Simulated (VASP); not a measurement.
Data:

```
CELL_PARAMETERS angstrom
      0.00000     2.53547     2.53547
      2.53547     0.00000     2.53547
      2.53547     2.53547     0.00000
ATOMIC_POSITIONS crystal
  Si 0.00000 0.00000 0.00000
  Si 0.25000 0.25000 0.25000
```

These are PBEsol GGA, VASP's PBE PAW potentials (set 64) (plane waves; VASP) values and carry that method's errors. Settings: 500 eV cut-off, 12×12×12 Γ-centred mesh, first-order Methfessel-Paxton smearing of 0.10 eV, potentials Si.

Energy and stress use the plane-wave basis of the starting cell.

### Question
The ions, cell shape and volume at an external pressure of 45.0 GPa are relaxed. Give the cell that the relaxation ends in.

### Answer

```
CELL_PARAMETERS angstrom
      0.00000     2.48028     2.48028
      2.48028     0.00000     2.48028
      2.48028     2.48028     0.00000
ATOMIC_POSITIONS crystal
  Si 0.00000 0.00000 0.00000
  Si 0.25000 0.25000 0.25000
```
Space group Fd-3m (227), at a tolerance of 0.03 Å.

### Question
How do energy and volume change from the first to the last step?

### Answer
The energy (σ→0) changes by +241.2 meV/atom and the volume by -6.4 %, in 4 ionic steps.

The compound is Si in the diamond structure. This run relaxes it under an external pressure of 45 GPa, from a cell already compressed to about 30 GPa, so the changes aren't those from zero pressure. At such pressures real silicon has left the diamond structure for denser metallic phases, so this cell is hypothetical. Symmetry was kept, so distortions that lower it aren't found.
